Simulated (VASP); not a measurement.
Level of theory: PBEsol GGA, VASP's PBE PAW potentials (set 64) (plane waves; VASP).

VASP ran on this input.

INCAR:
```
SYSTEM=La2O3
PREC=Accurate; ENCUT=520; LREAL=.False.
LASPH=.True.; NBANDS=72
EDIFF=1E-7; NELM=100; ALGO=Normal
LMAXMIX=6
ISMEAR=0; SIGMA=0.01
GGA=PS
LWAVE=.False.; LCHARG=.False.; NEDOS=1001
LOPTICS=.True.; CSHIFT=0.1
```

### KPOINTS
```
Automatic mesh
0
G
 8 8 5
```

### POSCAR
```
La2O3
12.0828540
  0.1615431669  -0.2798009653   0.0000000000
  0.1615431669   0.2798009653   0.0000000000
  0.0000000000   0.0000000000   0.4999999921
La O
2 3
Direct
  0.3333330000   0.6666670000   0.2454697034
  0.6666670000   0.3333330000   0.7545302966
  0.0000000000   0.0000000000   0.0000000000
  0.3333330000   0.6666670000   0.6457239254
  0.6666670000   0.3333330000   0.3542760746
```

POTCAR, in this order: La O (PBE.64 set). Program: vasp_std.

What VASP printed:

**OSZICAR**
```
       N       E                     dE             d eps       ncg     rms          rms(c)
DAV:   1     0.347028191189E+03    0.34703E+03   -0.13193E+04  8864   0.853E+02
DAV:   2     0.196584867548E+01   -0.34506E+03   -0.27109E+03  6368   0.196E+02
DAV:   3    -0.449345837860E+02   -0.46900E+02   -0.43567E+02  6200   0.751E+01
DAV:   4    -0.487016372542E+02   -0.37671E+01   -0.36651E+01  8856   0.181E+01
DAV:   5    -0.488397752904E+02   -0.13814E+00   -0.13694E+00  9320   0.298E+00    0.140E+01
DAV:   6    -0.441606659903E+02    0.46791E+01   -0.73596E+00  9440   0.133E+01    0.769E+00
DAV:   7    -0.437717960314E+02    0.38887E+00   -0.83993E-01  8792   0.545E+00    0.362E+00
DAV:   8    -0.437050617241E+02    0.66734E-01   -0.23944E-01  8000   0.174E+00    0.102E+00
DAV:   9    -0.437060083101E+02   -0.94659E-03   -0.29388E-02  8936   0.785E-01    0.327E-01
DAV:  10    -0.437069548873E+02   -0.94658E-03   -0.42725E-03  8400   0.215E-01    0.236E-01
DAV:  11    -0.437089708073E+02   -0.20159E-02   -0.53811E-03  9280   0.196E-01    0.790E-02
DAV:  12    -0.437092326203E+02   -0.26181E-03   -0.10650E-03  9856   0.781E-02    0.544E-02
DAV:  13    -0.437093599716E+02   -0.12735E-03   -0.56856E-04  9624   0.601E-02    0.283E-02
DAV:  14    -0.437093846553E+02   -0.24684E-04   -0.10067E-04 10448   0.229E-02    0.116E-02
DAV:  15    -0.437093919738E+02   -0.73185E-05   -0.53008E-05  9192   0.175E-02    0.317E-03
DAV:  16    -0.437093923438E+02   -0.36997E-06   -0.35637E-06  7824   0.620E-03    0.383E-03
DAV:  17    -0.437093925506E+02   -0.20676E-06   -0.31215E-06  9064   0.419E-03    0.780E-04
DAV:  18    -0.437093925645E+02   -0.13917E-07   -0.25083E-07  7272   0.168E-03
   1 F= -.43709393E+02 E0= -.43709393E+02  d E =-.237274E-37
 imaginary and real dielectric function
```

### OUTCAR
```
------------------------ aborting loop because EDIFF is reached ----------------------------------------
  FORCE on cell =-STRESS in cart. coord.  units (eV):
  Direction    XX          YY          ZZ          XY          YZ          ZX
  --------------------------------------------------------------------------------------
  Total       -0.0071594     -0.0071594     -0.0280920      0.0000000      0.0000000      0.0000000
  in kB       -0.1438608     -0.1438608     -0.5644786      0.0000000      0.0000000      0.0000000
  external PRESSURE =      -0.2840668 kB  Pullay stress =       0.0000000 kB
  volume of cell :       79.73
      direct lattice vectors                 reciprocal lattice vectors
     1.951902500 -3.380794213  0.000000000     0.256160336 -0.147894243  0.000000000
     1.951902500  3.380794213  0.000000000     0.256160336  0.147894243  0.000000000
     0.000000000  0.000000000  6.041426904     0.000000000  0.000000000  0.165523810
 POSITION                                       TOTAL-FORCE (eV/Angst)
 -----------------------------------------------------------------------------------
      1.95190      1.12693      1.48299         0.000000      0.000000     -0.002791
      1.95190     -1.12693      4.55844        -0.000000     -0.000000      0.002791
      0.00000      0.00000      0.00000         0.000000      0.000000     -0.000000
      1.95190      1.12693      3.90109        -0.000000     -0.000000      0.010632
      1.95190     -1.12693      2.14033        -0.000000      0.000000     -0.010632
 -----------------------------------------------------------------------------------
    total drift:                                0.000000      0.000000      0.000000
  FREE ENERGIE OF THE ION-ELECTRON SYSTEM (eV)
  ---------------------------------------------------
  free  energy   TOTEN  =       -43.7093925645 eV

  energy  without entropy=      -43.7093925645  energy(sigma->0) =      -43.70939256

 plasma frequency squared (from intraband transitions) (eV^2)
  --------------------------------------------------------------------------------------
       0.000       0.000       0.000
       0.000       0.000       0.000
      -0.000       0.000       0.000

 plasma frequency squared (from interband transitions, int dw w eps(2)(w)) (eV^2)
  --------------------------------------------------------------------------------------
     537.949       0.000      -0.000       0.000      -0.000       0.000
       0.000      -0.000     537.949       0.000       0.000       0.000
      -0.000      -0.000       0.000      -0.000     538.495       0.000
```
(Selected blocks of OUTCAR.)

The compound is La2O3 in the a-type structure. It was relaxed first.
